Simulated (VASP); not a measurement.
# Pa (I4/mmm) in VASP: notebook

The runs below take Pa through single point, with PBE.

Program: VASP 6.6.1. These are calculated values, not measurements. Logs are shortened: lines on timing, memory, paths and dates and some standing lists are left out, and cuts for length are marked.

## 1. The cell of the first run

Symmetry: I4/mmm, No. 139, tetragonal system. Conventional cell: a = 3.873 Å, b = 3.873 Å, c = 3.405 Å, α = 90.00°, β = 90.00°, γ = 90.00°. Within 4.2 Å of Pa (site symmetry 4/mmm) lie 14 Pa at 3.22 to 3.87 Å.

## 2. Single point, PBE (25.54 Å³/atom)

The input, INCAR:

```
PREC = Accurate
ENCUT = 520
EDIFF = 1E-6
ISMEAR = 0
SIGMA = 0.15
LREAL = F
LASPH = T
NELM = 100
ALGO = Normal
ISIF = 2
LWAVE = F
LCHARG = T
GGA = PE
LELF = T
LVHAR = T
NBANDS = 12
```

The input, KPOINTS:

```
Automatic mesh
0
Gamma
  20 20 20
```

The input, POSCAR:

```
Pa
1.0
   -1.9367053164      1.9367053164      1.7025576436
    1.9367053164     -1.9367053164      1.7025576436
    1.9367053164      1.9367053164     -1.7025576436
Pa
1
Direct
    0.0000000000      0.0000000000      0.0000000000
```

Potentials or basis: VASP PAW PBE potentials, release 64 (Pa).

Run with:

```
$ cat potpaw_PBE.64/Pa/POTCAR > POTCAR
$ mpirun -np 1 vasp_std > vasp.out
```

OUTCAR:

```text
PREC = Accurate
   ENCUT = 520
   EDIFF = 1E-6
   ISMEAR = 0
   LREAL = F
   LASPH = T
   NELM = 100
   ISIF = 2
   GGA = PE

 ion  position               nearest neighbor table
   1  0.000  0.000  0.000-

  LATTYP: Found a body centered tetragonal cell.
 ALAT       =     3.8734106328
 C/A-ratio  =     0.8791000000

  Lattice vectors:

 A1 = (  -1.9367053164,   1.9367053164,   1.7025576436)
 A2 = (   1.9367053164,  -1.9367053164,   1.7025576436)
 A3 = (   1.9367053164,   1.9367053164,  -1.7025576436)

Analysis of symmetry for initial positions (statically):
=====================================================================
 Subroutine PRICEL returns:
 Original cell was already a primitive cell.

 Routine SETGRP: Setting up the symmetry group for a
 body centered tetragonal supercell.

 Subroutine GETGRP returns: Found 16 space group operations
 (whereof 16 operations were pure point group operations)
 out of a pool of 16 trial point group operations.

The static configuration has the point symmetry D_4h.

Analysis of symmetry for dynamics (positions and initial velocities):
=====================================================================
 Subroutine PRICEL returns:
 Original cell was already a primitive cell.

 Routine SETGRP: Setting up the symmetry group for a
 body centered tetragonal supercell.

 Subroutine GETGRP returns: Found 16 space group operations
 (whereof 16 operations were pure point group operations)
 out of a pool of 16 trial point group operations.

The dynamic configuration has the point symmetry D_4h.

 Subroutine INISYM returns: Found 16 space group operations
 (whereof 16 operations are pure point group operations),
 and found     1 'primitive' translations

----------------------------------------------------------------------------------------

                                     Primitive cell

  volume of cell :      25.5440

  direct lattice vectors                    reciprocal lattice vectors
    -1.936705316  1.936705316  1.702557644     0.000000000  0.258170407  0.293675813
     1.936705316 -1.936705316  1.702557644     0.258170407  0.000000000  0.293675813
     1.936705316  1.936705316 -1.702557644     0.258170407  0.258170407  0.000000000

  length of vectors
     3.224958526  3.224958526  3.224958526     0.391021025  0.391021025  0.365108091

  position of ions in fractional coordinates (direct lattice)
     0.000000000  0.000000000  0.000000000

  ion indices of the primitive-cell ions
   primitive index   ion index
                 1           1

----------------------------------------------------------------------------------------

 KPOINTS: Automatic mesh

Automatic generation of k-mesh.
 Grid dimensions read from file:
 generate k-points for:   20   20   20

 Generating k-lattice:

  Cartesian coordinates                     Fractional coordinates (reciprocal lattice)
     0.000000000  0.012908520  0.014683791     0.050000000  0.000000000  0.000000000
     0.012908520  0.000000000  0.014683791     0.000000000  0.050000000  0.000000000
     0.012908520  0.012908520  0.000000000     0.000000000  0.000000000  0.050000000

  Length of vectors
     0.019551051  0.019551051  0.018255405

  Shift w.r.t. Gamma in fractional coordinates (k-lattice)
     0.000000000  0.000000000  0.000000000

 Subroutine IBZKPT returns following result:
 ===========================================

 Found    641 irreducible k-points:

 Following reciprocal coordinates:
            Coordinates               Weight
  0.000000  0.000000  0.000000      1.000000
  0.050000  0.000000 -0.000000      8.000000
  0.100000  0.000000 -0.000000      8.000000
  0.150000  0.000000 -0.000000      8.000000
  0.200000  0.000000 -0.000000      8.000000
  0.250000  0.000000 -0.000000      8.000000
[... 16 lines left out ...]
 -0.400000  0.050000  0.000000     16.000000
 -0.350000  0.050000  0.000000     16.000000
 [... further k-points ...]
   k-points           NKPTS =    641   k-points in BZ     NKDIM =    641   number of bands    NBANDS=     12
   number of dos      NEDOS =    301   number of ions     NIONS =      1
   total plane-waves  NPLWV =  13824
   dimension x,y,z NGX =    24 NGY =   24 NGZ =   24
   dimension x,y,z NGXF=    48 NGYF=   48 NGZF=   48
   ions per type =               1
   NGX,Y,Z   is equivalent  to a cutoff of  12.37, 12.37, 12.37 a.u.
   NGXF,Y,Z  is equivalent  to a cutoff of  24.74, 24.74, 24.74 a.u.
 SYSTEM =  unknown system
   PREC   = accura    normal or accurate (medium, high low for compatibility)
   ISTART =      0    job   : 0-new  1-cont  2-samecut
   ICHARG =      2    charge: 1-file 2-atom 10-const
   ISPIN  =      1    spin polarized calculation?
   LNONCOLLINEAR =      F non collinear calculations
   LSORBIT =      F    spin-orbit coupling
   LASPH  =      T    aspherical Exc in radial PAW
   ENCUT  =  520.0 eV  38.22 Ry    6.18 a.u.   6.00  6.00  6.00*2*pi/ulx,y,z
   NELM   =    100;   NELMIN=  2; NELMDL= -5     # of ELM steps
   EDIFF  = 0.1E-05   stopping-criterion for ELM
   LREAL  =      F    real-space projection
   EDIFFG = 0.1E-04   stopping-criterion for IOM
   NSW    =      0    number of steps for IOM
   IBRION =     -1    ionic relax: 0-MD 1-quasi-New 2-CG
   NFREE  =      0    steps in history (QN), initial steepest desc. (CG)
   ISIF   =      2    stress and relaxation
   ISYM   =      2    0-nonsym 1-usesym 2-fastsym
   POTIM  = 0.5000    time-step for ionic-motion
   TEBEG  =    0.0;   TEEND  =   0.0 temperature during run
   PSTRESS=    0.0 pullay stress
   NELECT =      13.0000    total number of electrons
   NUPDOWN=      -1.0000    fix difference up-down
   EMIN   =  10.00;   EMAX   =-10.00  energy-range for DOS
   EFERMI =   0.00;   METHOD = LEGACY
   ISMEAR =     0;   SIGMA  =   0.15  broadening in eV -4-tet -1-fermi 0-gaus
   EFERMI_NEDOS =   21; number of points for ismear=-14 and -15
   IALGO  =     38    algorithm
   IMIX   =      4    mixing-type and parameters
     AMIX     =   0.40;   BMIX     =  1.00
     AMIX_MAG =   1.60;   BMIX_MAG =  1.00
  volume/ion in A,a.u.               =      25.54       172.38
  Fermi-wavevector in a.u.,A,eV,Ry     =   1.307052  2.469971 23.244000  1.708386
  Thomas-Fermi vector in A             =   2.437813
   LORBIT       =      0    0 simple, 1 ext, 2 COOP (PROOUT), +10 PAW based schemes
   GGA     = PE    functional components
   LHFCALC =     F    Hartree Fock is set to
   AEXX    =    0.0000 exact exchange contribution
   IVDW    =     0    specifies the selected vdW correction
   LEPSILON=     F    determine dielectric tensor
   LRPA    =     F    only Hartree local field effects (RPA)
 non-spin polarized calculation
 Gauss-broadening in eV      SIGMA  =   0.15
  energy-cutoff  :      520.00
  volume of cell :       25.54
 maximum number of plane-waves:       718
   NGX = 11   NGY = 11   NGZ = 11

 number of electron      13.0000000 magnetization

 Free energy of the ion-electron system (eV)
  ---------------------------------------------------
  ext. energy  EPLUGINS =         0.00000000
  ---------------------------------------------------
  free energy    TOTEN  =        -9.35154409 eV

  energy without entropy =       -9.32483726  energy(sigma->0) =       -9.33819068

 E-fermi :  12.4857     XC(G=0): -12.0457

 val. band max:       12.4853149960   @ k =  -0.4000   0.4500   0.1000
 cond. band min:      12.4872971258   @ k =  -0.3000   0.0500   0.0000
 fundamental gap:      0.0019821298
 Fermi energy:        12.4856803009

 k-point     1 :       0.0000    0.0000    0.0000
  band No.  band energies     occupation
      1     -29.5467      2.00000
      2      -4.1886      2.00000
      3      -4.1886      2.00000
      4      -3.9709      2.00000
      5       7.7605      2.00000
      6      12.2031      1.99228
      7      12.2031      1.99228
      8      12.8110      0.00216
      9      12.8616      0.00039
     10      14.4085      0.00000
     11      14.4085      0.00000
     12      14.9456      0.00000

 k-point     2 :       0.0500    0.0000   -0.0000
  band No.  band energies     occupation
      1     -29.5355      2.00000
      2      -4.2551      2.00000
      3      -4.2211      2.00000
      4      -4.0343      2.00000
      5       7.9354      2.00000
      6      12.1456      1.99866
      7      12.1531      1.99829
      8      12.7874      0.00445
      9      12.9053      0.00008
     10      14.3513      0.00000
     11      14.3901      0.00000
     12      14.7856      0.00000

 k-point     3 :       0.1000    0.0000   -0.0000
  band No.  band energies     occupation
      1     -29.5029      2.00000
      2      -4.5390      2.00000
      3      -4.3141      2.00000
      4      -4.1110      2.00000
      5       8.4152      2.00000
      6      12.0031      1.99999
      7      12.0152      1.99999
      8      12.7399      0.01655
      9      13.0011      0.00000
     10      14.2329      0.00000
     11      14.3525      0.00000
     12      14.5537      0.00000
[... 286 lines left out ...]
 k-point    23 :      -0.4000    0.0500    0.0000
  band No.  band energies     occupation
      1     -29.1409      2.00000
      2      -7.2094      2.00000
      3      -5.2398      2.00000
      4      -4.4208      2.00000
      5       9.4066      2.00000
      6      11.0617      2.00000
      7      12.6822      0.06387
      8      13.2131      0.00000
      9      13.4368      0.00000
     10      14.1323      0.00000
     11      14.3157      0.00000
     12      14.4362      0.00000

 k-point    24 :      -0.3500    0.0500    0.0000
  band No.  band energies     occupation
      1     -29.2040      2.00000
      2      -6.8260      2.00000
      3      -5.0979      2.00000
      4      -4.3691      2.00000
      5       9.6280      2.00000
      6      11.2054      2.00000
      7      12.7073      0.03668
      8      13.0189      0.00000
      9      13.4274      0.00000
     10      13.9613      0.00000
     11      14.2244      0.00000
     12      14.3947      0.00000

 [... further k-points ...]

------------------------ aborting loop because EDIFF is reached ----------------------------------------

  FORCE on cell =-STRESS in cart. coord.  units (eV):
  Direction    XX          YY          ZZ          XY          YZ          ZX
  --------------------------------------------------------------------------------------
  -------------------------------------------------------------------------------------
  Total        0.2379301      0.2379301     -1.5879741      0.0000000      0.0000000      0.0000000
  in kB       14.9235151     14.9235151    -99.6013184      0.0000000      0.0000000      0.0000000
  external PRESSURE =     -23.2514294 kB  Pullay stress =       0.0000000 kB

 VOLUME and BASIS-vectors are now :
 -----------------------------------------------------------------------------
  energy-cutoff  :      520.00
  volume of cell :       25.54
      direct lattice vectors                 reciprocal lattice vectors
    -1.936705316  1.936705316  1.702557644     0.000000000  0.258170407  0.293675813
     1.936705316 -1.936705316  1.702557644     0.258170407  0.000000000  0.293675813
     1.936705316  1.936705316 -1.702557644     0.258170407  0.258170407  0.000000000

 POSITION                                       TOTAL-FORCE (eV/Angst)
 -----------------------------------------------------------------------------------
      0.00000      0.00000      0.00000         0.000000      0.000000     -0.000000
 -----------------------------------------------------------------------------------
    total drift:                               -0.000000     -0.000000      0.000000

  FREE ENERGIE OF THE ION-ELECTRON SYSTEM (eV)
  ---------------------------------------------------
  free  energy   TOTEN  =        -9.3515440930 eV

  energy  without entropy=       -9.3248372605  energy(sigma->0) =       -9.33819068
```

Run time: 97 s. Hardware: 1 thread of AMD EPYC 9R45 (Zen 5), shared host; peak memory 0.33 GiB.

Results:

- Free energy: -9.3515 eV
- Pressure: -2.3 GPa
- Band gap on the k mesh: zero (an odd number of electrons rules out a gap without spin polarisation)

Stress tensor (GPa, compression positive):
```
 1.49  0.00  0.00
 0.00  1.49  0.00
 0.00  0.00 -9.96
```

Levels at points of the mesh, in eV from the Fermi level:
| k point | band 5 | band 6 | band 7 | band 8 | band 9 | band 10 |
| --- | --- | --- | --- | --- | --- | --- |
| (0.00, 0.00, 0.00) | -4.73 | -0.28 | -0.28 | 0.33 | 0.38 | 1.92 |
| (0.50, 0.00, 0.00) | -3.46 | -1.66 | 0.09 | 0.85 | 0.94 | 1.81 |
| (0.50, 0.50, 0.00) | -3.17 | -0.32 | 0.28 | 0.32 | 1.03 | 1.73 |
| (0.50, 0.50, 0.50) | -3.85 | -3.41 | 0.37 | 1.08 | 1.08 | 1.21 |

Caveat: the stress differs along the axes, from -10 to 1 GPa; spin-orbit coupling is left out, which moves the levels of the heavy elements.

## 3. Single point, PBE (28.04 Å³/atom)

This run uses another cell than the first one, of 28.04 Å³/atom.

The input, INCAR:

```
ALGO = Normal
EDIFF = 1E-6
ENCUT = 520
GGA = PE
ISIF = 2
ISMEAR = 0
LASPH = True
LCHARG = False
LREAL = False
LWAVE = False
NBANDS = 12
NELM = 100
PREC = Accurate
SIGMA = 0.15
```

The input, KPOINTS:

```
k-points
0
Gamma
  20 20 20
```

The input, POSCAR:

```
Pa
1.0
   -2.0156788454      2.0156788454      1.7252195238
    2.0156788454     -2.0156788454      1.7252195238
    2.0156788454      2.0156788454     -1.7252195238
Pa
1
Direct
    0.0000000000      0.0000000000      0.0000000000
```

Potentials or basis: VASP PAW PBE potentials, release 64 (Pa).

Run with:

```
$ cat potpaw_PBE.64/Pa/POTCAR > POTCAR
$ mpirun -np 1 vasp_std > vasp.out
```

Wall time 2.3 min (1 thread of AMD EPYC 9R45 (Zen 5), shared host); peak memory 0.36 GiB.

The run converged. Its results:

```
Free energy            : -9.2843 eV
Pressure               : -9.2 GPa
Band gap on the k mesh : zero (an odd number of electrons rules out a gap without spin polarisation)
```

Stress tensor (GPa, compression positive):
```
 -6.96   0.00   0.00
  0.00  -6.96   0.00
  0.00   0.00 -13.63
```

Levels at points of the mesh, in eV from the Fermi level:
| k point | band 2 | band 3 | band 4 | band 5 | band 6 | band 7 | band 8 | band 9 | band 10 | band 11 |
| --- | --- | --- | --- | --- | --- | --- | --- | --- | --- | --- |
| (0.00, 0.00, 0.00) | -17.11 | -17.11 | -16.86 | -4.77 | -0.19 | -0.19 | 0.22 | 0.43 | 1.60 | 1.60 |
| (0.50, 0.00, 0.00) | -19.84 | -18.02 | -17.33 | -3.16 | -1.48 | 0.12 | 0.78 | 0.80 | 1.51 | 1.69 |
| (0.50, 0.50, 0.00) | -19.88 | -17.51 | -16.97 | -2.96 | -0.24 | 0.28 | 0.69 | 0.92 | 1.51 | 1.65 |
| (0.50, 0.50, 0.50) | -19.18 | -19.18 | -18.22 | -3.37 | -2.92 | 0.41 | 0.89 | 0.89 | 1.08 | 1.93 |

Caveat: the stress differs along the axes, from -14 to -7 GPa; spin-orbit coupling is left out, which moves the levels of the heavy elements.

## 4. Single point, PBE (25.54 Å³/atom)

The input, INCAR:

```
SYSTEM = Pa
ALGO = Normal
EDIFF = 1E-6
ENCUT = 520
GGA = PE
ISIF = 2
ISMEAR = 0
LASPH = .True.
LCHARG = .True.
LELF = .True.
LREAL = .False.
LVHAR = .True.
LWAVE = .False.
NBANDS = 12
NELM = 100
PREC = Accurate
SIGMA = 0.15
```

The input, KPOINTS:

```
k-points
0
Gamma
  20 20 20
  0 0 0
```

The input, POSCAR:

```
Pa
1.0
   -2.0248672034      2.0248672034      1.5575278529
    2.0248672034     -2.0248672034      1.5575278529
    2.0248672034      2.0248672034     -1.5575278529
Pa
1
Direct
    0.0000000000      0.0000000000      0.0000000000
```

Run with:

```
$ cat potpaw_PBE.64/Pa/POTCAR > POTCAR
$ mpirun -np 1 vasp_std > vasp.out
```

It took 92 s on 1 thread of AMD EPYC 9R45 (Zen 5), shared host; peak memory 0.32 GiB.

Results (log left out):

| Property | Result |
| --- | --- |
| Free energy | -9.3753 eV |
| Pressure | -2.1 GPa |
| Band gap on the k mesh | zero (an odd number of electrons rules out a gap without spin polarisation) |

Stress tensor (GPa, compression positive):
```
-5.31  0.00  0.00
 0.00 -5.31  0.00
 0.00  0.00  4.39
```

Levels at points of the mesh, in eV from the Fermi level:
```csv
k point,band 4,band 5,band 6,band 7,band 8,band 9
"(0.00, 0.00, 0.00)",-15.99,-4.61,-0.60,-0.31,-0.31,0.92
"(0.50, 0.00, 0.00)",-17.26,-3.42,-2.01,0.13,0.79,0.90
"(0.50, 0.50, 0.00)",-16.52,-2.86,-0.48,0.19,1.30,1.71
"(0.50, 0.50, 0.50)",-17.32,-3.89,-3.01,0.74,1.08,1.08
```

Caveat: the stress differs along the axes, from -5 to 4 GPa; spin-orbit coupling is left out, which moves the levels of the heavy elements.

## 5. Single point, PBE (28.87 Å³/atom)

This run uses another cell than the first one, of 28.87 Å³/atom.

The input, INCAR:

```
SYSTEM = Pa
  PREC = Accurate
  ENCUT = 520
  EDIFF = 1E-7
  ISMEAR = 0
  SIGMA = 0.15
  LREAL = .False.
  LASPH = .True.
  NELM = 100
  ALGO = Normal
  ISIF = 2
  LWAVE = .False.
  LCHARG = .False.
  GGA = PE
  NBANDS = 12
```

The input, KPOINTS:

```
regular mesh
0
Gamma
  20 20 20
  0 0 0
```

The input, POSCAR:

```
Pa
1.0
   -2.1091663045      2.1091663045      1.6223707214
    2.1091663045     -2.1091663045      1.6223707214
    2.1091663045      2.1091663045     -1.6223707214
Pa
1
Direct
    0.0000000000      0.0000000000      0.0000000000
```

Run with:

```
$ cat potpaw_PBE.64/Pa/POTCAR > POTCAR
$ mpirun -np 1 vasp_std > vasp.out
```

Run time: 2.5 min. Hardware: 1 thread of AMD EPYC 9R45 (Zen 5), shared host; peak memory 0.36 GiB.

It converged, with:

* Free energy: -9.2373 eV
* Pressure: -10.4 GPa
* Band gap on the k mesh: zero (an odd number of electrons rules out a gap without spin polarisation)

Stress tensor (GPa, compression positive):
```
-12.42   0.00   0.00
  0.00 -12.42   0.00
  0.00   0.00  -6.38
```

Levels at points of the mesh, in eV from the Fermi level:
```
           k point  band 2  band 3  band 4  band 5  band 6  band 7  band 8  band 9  band 10  band 11
(0.00, 0.00, 0.00)  -17.30  -17.30  -16.68   -4.69   -0.42   -0.18   -0.18    0.80     1.39     1.39
(0.50, 0.00, 0.00)  -19.87  -18.02  -17.63   -3.01   -1.64    0.17    0.64    0.76     1.53     1.79
(0.50, 0.50, 0.00)  -19.76  -17.13  -17.11   -2.77   -0.30    0.20    1.07    1.37     1.53     1.69
(0.50, 0.50, 0.50)  -19.22  -19.22  -17.62   -3.24   -2.59    0.64    0.84    0.84     1.32     1.67
```

Caveat: the stress differs along the axes, from -12 to -6 GPa; spin-orbit coupling is left out, which moves the levels of the heavy elements.

## 6. The runs side by side

| cell | gap on the mesh (eV) | pressure (GPa) |
| --- | --- | --- |
| a = 3.225 Å, angles 106.2, 106.2, 116.3°, 1 atom | none | -2.3 |
| a = 3.332 Å, angles 105.6, 105.6, 117.6°, 1 atom | none | -9.2 |
| a = 3.260 Å, angles 103.2, 103.2, 122.9°, 1 atom | none | -2.1 |
| a = 3.395 Å, angles 103.2, 103.2, 122.9°, 1 atom | none | -10.4 |

Alike in all rows: task single point; level PBE; potentials or basis VASP PAW PBE potentials, release 64 (Pa); no spin polarisation; k mesh 20 × 20 × 20; cutoff (eV) 520; smearing gaussian 0.15 eV.

Caveats: spin-orbit coupling is left out, which moves the levels of the heavy elements; the stress differs along the axes, from -10 to 1 GPa (at least some runs); the stress differs along the axes, from -14 to -7 GPa (at least some runs); the stress differs along the axes, from -5 to 4 GPa (at least some runs); the stress differs along the axes, from -12 to -6 GPa (at least some runs).

Absolute energies hang on the potentials; compare differences alone.
